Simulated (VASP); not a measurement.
Level of theory: TPSS meta-GGA, VASP's PBE PAW potentials (set 64), plane waves.

A VASP calculation is set up with these files.

**POSCAR**
```
Sr
1
   -0.0000000000     3.0102690146     3.0102690146
    3.0102690146     0.0000000000     3.0102690146
    3.0102690146     3.0102690146     0.0000000000
Sr
1
Direct
  0.0000000000   0.0000000000   0.0000000000
```

File KPOINTS:
```
Automatic mesh
0
Gamma
7 7 7
0 0 0
```

### INCAR
```
SYSTEM  =  Sr
PREC  =  Accurate; ENCUT  =  520; LREAL  =  .False.
LASPH  =  .True.
EDIFF  =  1E-6; NELM  =  100; ALGO  =  Normal
LMAXMIX  =  4; LMIXTAU  =  .True.
ISMEAR  =  0; SIGMA  =  0.05
METAGGA  =  TPSS
IBRION  =  2; NSW  =  60; ISIF  =  3
EDIFFG  =  -0.01
LWAVE  =  .False.; LCHARG  =  .False.
```

POTCAR, in this order: Sr_sv (PBE.64 set). Program: vasp_std.

What will the output report for the number of irreducible k-points (NKPTS), largest plane-wave count, number of space-group operations, FFT grid (NGX, NGY, NGZ)?

```
Property                                      Result
--------------------------------------  ------------
number of irreducible k-points (NKPTS)            20
largest plane-wave count                        1483
number of space-group operations                  48
FFT grid (NGX, NGY, NGZ)                32 × 32 × 32
```

The compound is Sr in the fcc structure. This run relaxes it. Symmetry was kept, so distortions that lower it aren't found. The start is the result of an earlier pass.
